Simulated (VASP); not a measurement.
VASP runs on MoPt (space group P1) share one base input (LDA (Ceperley-Alder, Perdew-Zunger), plane waves, VASP's LDA PAW potentials (set 64)) and change the settings named in each case.

**KPOINTS**
```
Automatic mesh
0
Gamma
  4 7 4
```

INCAR:
```
! general
SYSTEM  = MoPt
PREC    = Accurate
ENCUT   = 300   ! plane-wave cut-off (eV)
LREAL   = .False.
LASPH   = .True.   ! aspherical one-centre terms

! electronic loop
EDIFF   = 1E-6   ! SCF stop (eV)
NELM    = 100
ALGO    = Normal   ! blocked Davidson
LMAXMIX = 6

! smearing
ISMEAR  = 0   ! Gaussian
SIGMA   = 0.272

! ions
ISIF    = 2   ! forces and stress, cell fixed

! output
LWAVE   = .False.
LCHARG  = .False.
```

File POSCAR:
```
MoPt
1
    4.4766100000     0.0000000000     0.0000000000
    0.0000000000     2.7337300000     0.0000000000
    0.0000000000     0.0000000000     4.9584000000
Mo Pt
2 2
Direct
  0.2600270000   0.0172100000   0.1601830000
  0.7498070000   0.0049300000   0.8433570000
  0.2410060000   0.4872050000   0.6448380000
  0.7491600000   0.4906550000   0.3516220000
```

POTCAR, in this order: Mo_sv Pt (LDA.64 set). Program: vasp_std.

Problem. The input is changed, and against the base run the pressure falls by 0.04 GPa; the largest force drops by 0.009 eV/Å. What was changed between the two runs?
A) GGA = PS, POTCAR Mo_sv Pt (PBE.64 set)
B) KPOINTS 4×6×3 Γ-centred mesh
C) GGA_COMPAT = .FALSE., LNONCOLLINEAR = .TRUE., LSORBIT = .TRUE., MAGMOM = 0.0 0.0 0.0 0.0 0.0 0.0 0.0 0.0 0.0 0.0 0.0 0.0, program vasp_ncl

Solution. C, GGA_COMPAT = .FALSE., LNONCOLLINEAR = .TRUE., LSORBIT = .TRUE., MAGMOM = 0.0 0.0 0.0 0.0 0.0 0.0 0.0 0.0 0.0 0.0 0.0 0.0, program vasp_ncl

At this cut-off the stress carries a Pulay error, which pulls relaxed volumes low.

The structure comes from a computed database's MoPt entry; how it stands against other phases isn't given here. The cell was not relaxed at this level, atoms are displaced from their ideal sites.
